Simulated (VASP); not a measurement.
Data:

```
ZrSi2
1.0
    1.84174    -7.43557     0.00000
    1.84174     7.43557     0.00000
    0.00000     0.00000     3.67325
Zr Si
2 4
Cartesian
  1.79831  -5.83006   2.72129
  1.84545   5.82204   1.00749
  1.78430   0.74925   0.93545
  1.87921  -0.78019   2.72097
  1.88546   3.70762   2.70158
  1.85771  -3.66866   0.93297
```

Calculation: PBE GGA, VASP's PBE PAW potentials (set 64) (plane waves; VASP). Settings: 300 eV cut-off, 5×5×5 Γ-centred mesh shifted by (0.5, 0.5, 0.5), Gaussian smearing of 0.050 eV, potentials Zr_sv Si.

At this cut-off the stress carries a Pulay error, which pulls relaxed volumes low.

Q: Which forces act on the atoms, in eV/Å?

A: 
```tsv
atom	Fx	Fy	Fz
Zr1	0.264	-0.369	0.362
Zr2	0.194	0.638	-1.274
Si3	0.204	0.274	-0.589
Si4	-0.350	-0.085	1.185
Si5	-0.303	-0.037	0.403
Si6	-0.010	-0.421	-0.088
```

Q: Give the stress tensor in GPa (positive for a compressed cell).

A: 
```
 1.70  -0.62  -0.15
-0.62   1.88  -1.43
-0.15  -1.43   0.35
```
The pressure is its mean diagonal, 1.31 GPa.

The structure comes from a computed database's ZrSi2 entry, a phase known from measurement. The cell was not relaxed at this level, atoms are displaced from their ideal sites.
